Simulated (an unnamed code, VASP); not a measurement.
## One calculation of Cu2S3, two programs

```
Cu S
1.0
     4.54267    0.00000    0.00000
     0.00000    4.54267    0.00000
     0.00000    0.00000    4.54267
Cu S
2 3
Direct
  0.00000 0.00000 0.00000
  0.50000 0.50000 0.50000
  0.00000 0.50000 0.50000
  0.50000 0.00000 0.50000
  0.50000 0.50000 0.00000
```

Alike in both runs: task relaxation of cell and atoms; functional PBE; k mesh 8 × 8 × 8; occupations gaussian, width 0.1 eV; no spin polarisation.

```csv
,VASP,unnamed code
version,VASP 6.6.1,unnamed code
potentials or method,"VASP PAW PBE potentials, release 64 (Cu, S)","scalar-relativistic, plane waves, PAW"
plane-wave cutoff (eV),600,420
valence electrons in the cell,40,56
```

The unnamed code gave:

* gap on the k mesh at the Fermi level, each at its own relaxed structure (eV): none
* relaxed volume (Å³/atom): 18.73
* relaxed cell length with the largest relative difference (Å): 4.541

Problem. Estimate VASP's values.

Solution. gap on the k mesh at the Fermi level, each at its own relaxed structure (eV): none; relaxed volume (Å³/atom): 18.75; relaxed cell length with the largest relative difference (Å): 4.543.

A gap of «none» marks a metal or a gap that the smearing closes. The two sets of potentials don't hold the same shells in valence.

Caveats: the run has no spin polarisation.

Time and hardware:

- unnamed code: 28 s of wall time on 1 thread of an Intel Xeon Platinum 8259CL (Skylake/Cascade Lake), started by `dft run input.yaml --threads 1 --pin off --max-ram 2048MiB --backend cpu --events-out ev --progress --plain --runs-dir out`.

Each run was timed once on a shared host, so it is rough. The unnamed code's time covers its whole relaxation, of 3 steps. The unnamed code was a development build. These times show the scale of the cost.
